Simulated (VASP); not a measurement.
VASP runs on Ni3Si (L1_2) share one base input (PBE GGA, plane waves, VASP's PBE PAW potentials (set 64)) and change the settings named in each case.

File KPOINTS:
```
Automatic mesh
0
Gamma
8 8 8
0 0 0
```

**INCAR**
```
SYSTEM  =  Ni3Si
PREC  =  Accurate; ENCUT  =  400; LREAL  =  .FALSE.
LASPH  =  .TRUE.
EDIFF  =  1E-6; NELM  =  100; ALGO  =  Normal
LMAXMIX  =  4
ISMEAR  =  1; SIGMA  =  0.1
GGA  =  PE
ISIF  =  2
LWAVE  =  .FALSE.; LCHARG  =  .FALSE.
```

### POSCAR
```
Ni3Si
1
    3.5100000000     0.0000000000     0.0000000000
    0.0000000000     3.5100000000     0.0000000000
    0.0000000000     0.0000000000     3.5100000000
Si Ni
1 3
Direct
  0.0000000000   0.0000000000   0.0000000000
  0.0000000000   0.5000000000   0.5000000000
  0.5000000000   0.0000000000   0.5000000000
  0.5000000000   0.5000000000   0.0000000000
```

POTCAR, in this order: Si Ni (PBE.64 set). Program: vasp_std.

```tsv
change	E (eV/atom)	P (GPa)	−TS (eV)	plane waves
base run	-5.9205	-1.13	0.0014	840
PREC = Low	-5.9218	-0.76	0.0014	840
PREC = Normal	-5.9205	-1.15	0.0014	840
PREC = Single	-5.9206	-0.97	0.0014	840
ADDGRID = .TRUE.	-5.9204	-1.13	0.0014	840
LASPH = .FALSE.	-5.9194	-1.12	0.0015	840
LREAL = Auto	-5.9207	-1.14	0.0014	840
```

The compound is Ni3Si in the L1_2 structure. The cell was not relaxed at this level. The run is not spin-polarised, so no magnetic state was tried.
